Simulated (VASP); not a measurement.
HfTaN3:

```
Hf Ta N
1.0
     3.85619    0.00000    0.00000
    -1.92810    3.33956    0.00000
     0.00000    0.00000    4.81856
Hf Ta N
1 1 3
Direct
  0.00000 0.00000 0.00000
  0.66667 0.33333 0.50000
  0.33333 0.66667 0.74495
  0.33333 0.66667 0.25505
  0.00000 0.00000 0.50000
```

The cell was built by a generator and needn't be a form met in nature.

| Property | Result |
| --- | --- |
| Program | VASP 6.6.1 |
| Task | relaxation of cell and atoms |
| Functional | PBE |
| Potentials or basis | VASP PAW PBE potentials, release 64 (Hf_pv, Ta_pv, N) |
| Cutoff | 520 eV |
| k mesh | 4 × 4 × 3 |
| Occupations | gaussian, width 0.15 eV |
| Spin | no spin polarisation |

At the start: pressure -30.7 GPa; volume 12.41 Å³/atom.

Problem. How do energy, volume and symmetry change on relaxing?

Solution. Over 15 steps the energy falls by 583.7 meV/atom and the volume is 11.20 Å³/atom (-9.7 %); space group P-6m2 (No. 187, to 0.05 Å).

Step by step:
```csv
step,energy change (eV),largest force (eV/Å),pressure (GPa),volume (Å³)
1,0.0000,1.6549,-30.71,62.05
2,0.4177,1.5225,95.53,42.78
3,-1.5826,2.0792,6.38,51.78
4,-1.5836,2.0762,7.48,51.58
5,-2.2594,0.2357,6.00,52.32
6,-2.4488,1.7867,8.38,52.75
7,-2.8387,1.0444,0.35,55.39
8,-2.8927,0.4213,-3.50,57.05
9,-2.8943,0.5141,-3.04,56.80
10,-2.9105,0.2558,1.84,55.77
11,-2.9112,0.2981,1.11,55.94
12,-2.9163,0.0632,-0.18,56.08
13,-2.9166,0.0091,-0.38,56.12
14,-2.9166,0.0073,-0.41,56.13
15,-2.9184,0.0001,-0.33,56.02
```

Final structure:
```
Hf Ta N
1.0
     3.35563    0.00000    0.00000
    -1.67781    2.90606    0.00000
     0.00000    0.00000    5.74439
Hf Ta N
1 1 3
Direct
  0.00000 0.00000 0.00000
  0.66667 0.33333 0.50000
  0.33333 0.66667 0.78686
  0.33333 0.66667 0.21314
  0.00000 0.00000 0.50000
```

Caveat: the k mesh is coarse (spacing up to 0.47 Å⁻¹), so the values aren't converged.

Timing: the PBE cell relaxation behind this (5 atoms in its input) took 35 s of wall time on one MPI rank of Intel Xeon 6975P-C (Granite Rapids). Command: `mpirun -np 1 vasp_std > vasp.out`. The host was shared, so the time is rough.
